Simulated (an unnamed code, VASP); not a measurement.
**Cross-check of Hf2CO2 between VASP and the unnamed code**

Wanted: the spread between two codes on one cell, functional and k mesh. The cell is generated by rule, not measured, and may not be a known phase. The two relaxations start from unlike cells of this crystal (the structure described is the unnamed code's start), so only their ends are compared.

Calculated with the unnamed code; plane waves, with VASP 6.6.1 beside it; PBEsol with D3(BJ).

The structure was built from a prototype and need not be the compound's stable phase.

## 1. The starting structure

Symmetry: P-3m1, No. 164, trigonal system. Conventional cell: a = 3.270 Å, b = 3.270 Å, c = 7.300 Å, α = 90.00°, β = 90.00°, γ = 120.00°. C has 6 Hf at 2.29 Å nearest. Nearest to Hf lie 3 O at 2.11 Å and 3 C at 2.29 Å. Nearest to O lie 3 Hf at 2.11 Å. It derives from C1Hf2O2. Farther neighbours and most contacts between anions are not listed.

As a file:

```cif
data_structure
_symmetry_space_group_name_H-M 'P-3m1'
_symmetry_Int_Tables_number 164
_cell_length_a 3.2700
_cell_length_b 3.2700
_cell_length_c 7.3000
_cell_angle_alpha 90.000
_cell_angle_beta 90.000
_cell_angle_gamma 120.000
_cell_volume 67.60
loop_
_atom_site_label
_atom_site_type_symbol
_atom_site_symmetry_multiplicity
_atom_site_Wyckoff_symbol
_atom_site_fract_x
_atom_site_fract_y
_atom_site_fract_z
_atom_site_occupancy
C1 C 1 b 0.00000 0.00000 0.50000 1
Hf1 Hf 2 d 0.33333 0.66667 0.67808 1
O1 O 2 d 0.66667 0.33333 0.80822 1
```

## 2. The unnamed code: relaxation of cell and atoms, PBEsol with D3(BJ)

The unnamed code runs on its PAW soft_1 files.

The relaxed volume is the usual yardstick between codes: in a stiff, nearly cubic crystal its relative difference is about their pressure difference at one cell divided by the bulk modulus.

The input, input.yaml:

```yaml
crystal:
  lattice:
    - [3.27, 0.0, 0.0]
    - [-1.635, 2.8319030704, 0.0]
    - [0.0, 0.0, 7.2999999997]
  atoms:
    - { symbol: C, position: [0.0, 0.0, 0.5] }
    - { symbol: Hf, position: [0.3333333333, 0.6666666667, 0.6780821917] }
    - { symbol: Hf, position: [0.6666666667, 0.3333333333, 0.3219178083] }
    - { symbol: O, position: [0.6666666667, 0.3333333333, 0.8082191781] }
    - { symbol: O, position: [0.3333333333, 0.6666666667, 0.1917808219] }
kpoints:
  mp_grid: { grid: [9, 9, 4] }
hamiltonian:
  xc: pbesol
  dispersion: d3bj
  pseudopotentials: { kind: paw, paw: { folder: soft_1 }, xc_functional: pbe }
scf:
  occupations: { method: fermi_dirac, width: 0.02 }
relax:
  f_tol: 0.01
  max_steps: 100
  cell: {}
```

Run with:

```sh
$ dft run input.yaml --threads 2 --pin off --max-ram 92160MiB --backend cuda --events-out ev --progress --plain --runs-dir out --devices 1 --max-vram 13GiB
```

Numbers of over 12 decimals in the logs are rounded to 6 here.

The program printed:

```text
GPUs: using 1 of 1 available (devices: 1).
Engine: dft, x86_64-unknown-linux-gnu
Pseudopotentials: kind: paw
Pseudopotential: C, paw, valence charge 4, recommended cutoff 420 eV (normal), soft_1/C.paw
Pseudopotential: Hf, paw, valence charge 26, recommended cutoff 420 eV (normal), soft_1/Hf.paw
Pseudopotential: O, paw, valence charge 6, recommended cutoff 420 eV (normal), soft_1/O.paw
Functional definition: PBEsol
  exchange = pbesol_x
  correlation = pbesol_c
device memory: the entry about to start is reckoned to put 2.0 GiB on a device that reports 63.6 GiB free (of which the cap on the GPU budget leaves the run 13.0 GiB)
GPU FFT provider: cuFFT
GPU libraries: cuBLAS 13.8.2, cuFFT 12.4.0, cuSOLVER 12.3.4
Crystal: 5 atoms, lattice volume = 67.600 Å³
Basis set: ecut = 420 eV, 1357 PW (Γ), exchange–correlation on 48×48×100 points (8 copies of the dense FFT grid, shifted against one another)
Bands: 41, of which v1, the nominal top of the filled ones, is band 34 counted from 1 (33 counted from 0)
Symmetry: 12 space group operations
Space group: P-3m1 (ITA 164), of the structure as read, at distance tolerance 4.1e-5 Å
k-points: 43 of 324
Non-local potential: C, projectors of the file, l = 0: 2, l = 1: 2, l = 2: 1
Non-local potential: Hf, projectors of the file, l = 0: 3, l = 1: 2, l = 2: 2, l = 3: 3
Non-local potential: O, projectors of the file, l = 0: 2, l = 1: 2, l = 2: 1
PAW form: soft (Blöchl's): semilocal exchange-correlation on the pseudo side does not see the compensation charge
PAW frozen core: C, regenerated for the run's functional, and the local potential with it (the file was generated under x = pbe(κ = 0.804, μ = 0.219515), c = pbe(β = 0.066725))
PAW frozen core: Hf, regenerated for the run's functional, and the local potential with it (the file was generated under x = pbe(κ = 0.804, μ = 0.219515), c = pbe(β = 0.066725))
PAW frozen core: O, regenerated for the run's functional, and the local potential with it (the file was generated under x = pbe(κ = 0.804, μ = 0.219515), c = pbe(β = 0.066725))
PAW one-centre angular grid: C, 110 points (default); XC on 64 Gauss nodes
PAW one-centre angular grid: Hf, 590 points (default); XC on 64 Gauss nodes
PAW one-centre angular grid: O, 110 points (default); XC on 64 Gauss nodes
Initial density: superposition of atomic densities (chi_scale 0.1, normalization cell, long waves 8 % of neutral atoms (reshape's long-wave potential 1.08 eV rms, cloud 2.51 Å wide))
Initial wavefunctions: pseudopotential atomic-orbital guess
GPU buffer pool allocated for 28800 grid points (all kernels)
GPU transforms: local potential and band sums: pruned to the plane-wave sphere, on 24×24×50
Functional: x = pbesol(κ = 0.804, μ = 0.123457), c = pbesol(β = 0.046)
SCF iter   1: F=—  HF=-32588.654671 eV  |F-HF|=—  |Δ(HF+E_count)|=         —  Δρ=2.48e-1  dr2=1.12e2  ethr=3.10e-3  ⟨swp⟩=7.7  Hψ=7596  notcnv=0
preconditioner: auto → Resta (q_TF=auto, 2.731 Å⁻¹)  ε∞=5.0  [insulator: Δε(μ)=0.137 eV  Ē_g=18.070 eV  σ=0.020 eV  W_gap=0.93  n_scr=24 (ndim 8)  ℏωp=36.1 eV  f_vac=0.114  D(μ)=0.15/eV (n_scr^D=0)  ε∞_Penn≈5.0]
SCF iter   2: F=—  HF=-32577.203621 eV  |F-HF|=—  |Δ(HF+E_count)|=    1.15e1  Δρ=1.67e-1  dr2=1.46e1  ethr=3.10e-3  ⟨swp⟩=4.7  Hψ=4973  notcnv=0  defer=43
SCF iter   3: F=—  HF=-32574.056219 eV  |F-HF|=—  |Δ(HF+E_count)|=    3.15e0  Δρ=4.17e-2  dr2=1.74e0  ethr=3.10e-3  ⟨swp⟩=3.1  Hψ=3988  notcnv=0  defer=43
SCF iter   4: F=—  HF=-32573.650826 eV  |F-HF|=—  |Δ(HF+E_count)|=   4.05e-1  Δρ=1.66e-2  dr2=4.47e-1  ethr=2.56e-3  ⟨swp⟩=3.2  Hψ=3827  notcnv=0  defer=43
SCF iter   5: F=—  HF=-32573.578383 eV  |F-HF|=—  |Δ(HF+E_count)|=   7.24e-2  Δρ=4.67e-3  dr2=3.60e-2  ethr=6.58e-4  ⟨swp⟩=3.6  Hψ=3402  notcnv=0  defer=43
SCF iter   6: F=—  HF=-32573.566737 eV  |F-HF|=—  |Δ(HF+E_count)|=   1.16e-2  Δρ=3.92e-3  dr2=7.55e-3  ethr=5.30e-5  ⟨swp⟩=3.5  Hψ=4823  notcnv=0  defer=43
SCF iter   7: F=—  HF=-32573.571406 eV  |F-HF|=—  |Δ(HF+E_count)|=   4.67e-3  Δρ=1.26e-3  dr2=2.20e-3  ethr=1.11e-5  ⟨swp⟩=3.5  Hψ=3695  notcnv=0  defer=43
SCF iter   8: F=—  HF=-32573.571943 eV  |F-HF|=—  |Δ(HF+E_count)|=   5.38e-4  Δρ=4.75e-4  dr2=2.48e-4  ethr=3.23e-6  ⟨swp⟩=2.3  Hψ=3074  notcnv=0  defer=43
SCF iter   9: F=—  HF=-32573.571741 eV  |F-HF|=—  |Δ(HF+E_count)|=   2.02e-4  Δρ=2.04e-4  dr2=3.94e-5  ethr=3.65e-7  ⟨swp⟩=2.6  Hψ=2956  notcnv=0  defer=43
SCF iter  10: F=—  HF=-32573.572185 eV  |F-HF|=—  |Δ(HF+E_count)|=   4.44e-4  Δρ=4.32e-5  dr2=9.69e-7  ethr=5.79e-8  ⟨swp⟩=2.8  Hψ=3201  notcnv=0  defer=43
[...]
SCF 1 converged in 12 iterations: F = -32573.572189 eV  dr2 = 7.48e-8
[...]
GPU transforms: local potential and band sums: pruned to the plane-wave sphere, on 24×24×40
[...]
preconditioner: auto → Resta (q_TF=auto, 2.814 Å⁻¹)  ε∞=5.9  [insulator: Δε(μ)=0.785 eV  Ē_g=17.824 eV  σ=0.020 eV  W_gap=1.00  n_scr=22 (ndim 8)  ℏωp=39.5 eV  f_vac=0.027  D(μ)=0.00/eV (n_scr^D=0)  ε∞_Penn≈5.9]
SCF iter   2: F=—  HF=-32574.114705 eV  |F-HF|=—  |Δ(HF+E_count)|=   1.27e-5  Δρ=1.55e-4  dr2=7.60e-6  ethr=3.73e-8  ⟨swp⟩=2.0  Hψ=2188  notcnv=0
SCF iter   3: F=—  HF=-32574.114703 eV  |F-HF|=—  |Δ(HF+E_count)|=   1.41e-6  Δρ=4.81e-5  dr2=1.04e-6  ethr=1.12e-8  ⟨swp⟩=2.1  Hψ=2887  notcnv=0
SCF iter   4: F=-32574.114703 eV  HF=-32574.114703 eV  |F-HF|=9.75e-8  |Δ(HF+E_count)|=   1.46e-7  Δρ=1.51e-5  dr2=1.44e-7  ethr=3.94e-10  ⟨swp⟩=5.3  Hψ=7859  notcnv=0
SCF 14 converged in 4 iterations: F = -32574.114703 eV  dr2 = 1.44e-7
relax step  14: F+E_penalty+E_count = -32574.11470293 eV  Δ(F+E_penalty+E_count) = -1.889e-4 eV  max|allowed force component| = 1.636e-3 eV/Å  Δτ_max = 0.0012 Å  P = +0.030 GPa  Ω = 56.537 Å³  energy of the carried Pulay correction = +1.023e-4 eV  (4 SCF iters, dr2 threshold 2.68e-7 eV, accepted)
device memory: the entry about to start is reckoned to put 1.8 GiB on a device that reports 55.5 GiB free (of which the cap on the GPU budget leaves the run 13.0 GiB)
GPU FFT provider: cuFFT
GPU libraries: cuBLAS 13.8.2, cuFFT 12.4.0, cuSOLVER 12.3.4
GPU buffer pool allocated for 23040 grid points (all kernels)
GPU transforms: local potential and band sums: pruned to the plane-wave sphere, on 24×24×40
iter 1 solved again at ethr=3.13e-8 eV; its pass at ethr=3.10e-3 eV (dr2=2.13e-5 eV) is discarded
SCF iter   1: F=—  HF=-32574.114277 eV  |F-HF|=—  |Δ(HF+E_count)|=         —  Δρ=1.85e-5  dr2=1.65e-7  ethr=3.13e-8  ⟨swp⟩=4.1  Hψ=12210  notcnv=0
preconditioner: auto → Resta (q_TF=auto, 2.814 Å⁻¹)  ε∞=5.9  [insulator: Δε(μ)=0.784 eV  Ē_g=17.824 eV  σ=0.020 eV  W_gap=1.00  n_scr=22 (ndim 8)  ℏωp=39.5 eV  f_vac=0.027  D(μ)=0.00/eV (n_scr^D=0)  ε∞_Penn≈5.9]
SCF iter   2: F=—  HF=-32574.114630 eV  |F-HF|=—  |Δ(HF+E_count)|=   3.53e-4  Δρ=9.64e-6  dr2=4.92e-8  ethr=2.42e-10  ⟨swp⟩=2.5  Hψ=3457  notcnv=0
SCF iter   3: F=—  HF=-32574.114630 eV  |F-HF|=—  |Δ(HF+E_count)|=   2.63e-9  Δρ=5.87e-6  dr2=2.37e-8  ethr=7.23e-11  ⟨swp⟩=2.0  Hψ=2469  notcnv=0
SCF iter   4: F=—  HF=-32574.114630 eV  |F-HF|=—  |Δ(HF+E_count)|=   8.04e-9  Δρ=2.04e-6  dr2=2.21e-9  ethr=3.49e-11  ⟨swp⟩=2.6  Hψ=3085  notcnv=0
SCF iter   5: F=—  HF=-32574.114630 eV  |F-HF|=—  |Δ(HF+E_count)|=  3.86e-10  Δρ=1.02e-6  dr2=2.62e-10  ethr=3.24e-12  ⟨swp⟩=2.0  Hψ=2800  notcnv=0
SCF iter   6: F=-32574.114630 eV  HF=-32574.114630 eV  |F-HF|=7.28e-12  |Δ(HF+E_count)|=  2.11e-10  Δρ=3.06e-7  dr2=4.05e-11  ethr=1.00e-12  ⟨swp⟩=4.8  Hψ=9031  notcnv=0
SCF 15 converged in 6 iterations: F = -32574.114630 eV  dr2 = 4.05e-11
relax step  15: F+E_penalty+E_count = -32574.11462979 eV  Δ(F+E_penalty+E_count) = +7.314e-5 eV  max|allowed force component| = 1.566e-3 eV/Å  Δτ_max = 0.0000 Å  P = +0.028 GPa  Ω = 56.537 Å³  stress off target by 3.02e-2 GPa  SCF on the basis re-selected at this cell (its energy is not comparable with the rows above)  (6 SCF iters)
basis re-selected at this cell: Δ(F+E_penalty+E_count) = +7.314e-5 eV, ΔP = -0.003 GPa vs the last step (what re-selecting the basis moved, of the pressure what is left beyond the Pulay correction that the steps carried, after the strain that the cell walked since its last selection, with what the two solves' SCF thresholds leave and, on support functions, any second-order correction that the steps lacked; it is no m [...]
SCF converged after 6 iterations
Free energy (F): -32574.114630 eV
Harris-Foulkes:  -32574.114630 eV  (|F-HF|=7.28e-12)
Internal energy: -32574.114630 eV  (E = F + TS)
E sigma→0 (E₀):  -32574.114630 eV
Fermi energy:    17.938263 eV
--- Per-component energies (eV) ---
  E_band       = 91.629726
  E_kinetic    = 1239.042134
  E_local      = -13134.005613  (includes V_loc(G=0)·N_el)
  E_nonlocal   = 268.455136
  E_hartree    = 6347.547582
  E_xc         = -718.557433
  E_vxc        = -750.393307  (∫ρ·V_xc dr)
  E_paw        = -15567.433999  (= ΣΔE_a)
  E_vpaw       = -226.565290  (= ΣTr[D̂ρ^β])
  E_aug_tail   = 0.001624  (compensation charges beyond the density's cutoff)
  E_ewald      = -11010.328019
  E_disp       = -1.429831  (pairwise vdW)
  E_core_change = 2.593789  (= ΣΔE_core)
  E_smearing   = -0.000000  (= −TS)
  E_closure    = -0.000000  (closes the sum)
  Σ components = -32574.114630   (vs F -32574.114630, Δ=0.00e0)
--- Forces (eV/Å), atoms counted from 1 ---
  atom   1  C     -0.00000000    -0.00000000     0.00000000
  atom   2  Hf    -0.00000000     0.00000000    -0.00092213
  atom   3  Hf     0.00000000    -0.00000000     0.00092213
  atom   4  O      0.00000000     0.00000000     0.00156597
  atom   5  O     -0.00000000    -0.00000000    -0.00156597
  max |Σ_I F_I| component: 2.17e-19 eV/Å
--- Stress (GPa, compression-positive) ---
        0.030170       0.000000       0.000000
        0.000000       0.030170      -0.000000
        0.000000      -0.000000       0.022554
  P = ⅓ Tr σ = 0.0276 GPa (0.276 kbar)
--- Band table (eV; the first three rows and the last of 43) ---
  k-point 0: bands = [... 30 lower, 12.6309, 16.8855, 17.5557, 17.5557, 19.3883, 19.3883, 20.3473, 21.8017, ... 3 higher]
  k-point 1: bands = [... 30 lower, 13.6201, 16.4847, 17.5034, 17.5034, 19.6774, 19.6774, 20.0657, 21.4513, ... 3 higher]
  k-point 2: bands = [... 30 lower, 14.5825, 15.8548, 17.4910, 17.4910, 19.8756, 19.8756, 19.9072, 21.2669, ... 3 higher]
  k-point 42: bands = [... 30 lower, 13.8094, 15.2528, 15.3988, 15.3988, 19.9744, 21.4185, 22.5113, 22.5113, ... 3 higher]
--- Relaxed structure (13 steps of the walk, 11 accepted, 2 SCFs on fresh bases) ---
  F+E_penalty+E_count = -32574.11462979 eV   max|allowed force component| = 1.566e-3 eV/Å   (the final SCF, on the basis selected at the relaxed cell)
  cell:  # Å, volume = 56.5369 Å³
    - [3.354140, 0, 0]
    - [-1.677070, 2.904771, 0]
    - [0, 0, 5.802820]
  atoms:
    - { symbol: C, position: [0, 0, 0.500000] }
    - { symbol: Hf, position: [0.333333, 0.666667, 0.731818] }
    - { symbol: Hf, position: [0.666667, 0.333333, 0.268182] }
    - { symbol: O, position: [0.666667, 0.333333, 0.871919] }
    - { symbol: O, position: [0.333333, 0.666667, 0.128081] }
```

Wall time 18 s (1 × NVIDIA H100 80GB HBM3 (shared by up to 6 runs) with 2 threads of AMD EPYC 7R13 (Zen 3), shared host); peak memory 1 GiB.

In the SCF lines HF is the Harris–Foulkes energy and dr2 the Hartree energy of the density residual, in eV; the loop may stop once dr2 is under the threshold and the program's other checks hold. Hψ counts applications of the Hamiltonian.

(Part 1 of 2 ends here.)

[Lines on the potential files, build, host, timing and source positions are cut from VASP's logs without a mark.]

[Logs are printed without paths, hosts, clocks, repeated set-up lines and the standing remarks that a program may print on its own settings, such as how far it seeks lower states.]

[Hosts, paths, dates, database ids (printed as entryN), source tags and the programs' standing remarks are cut or masked in the printed files.]

[VASP runs that did not converge can be left out without a line of their own.]
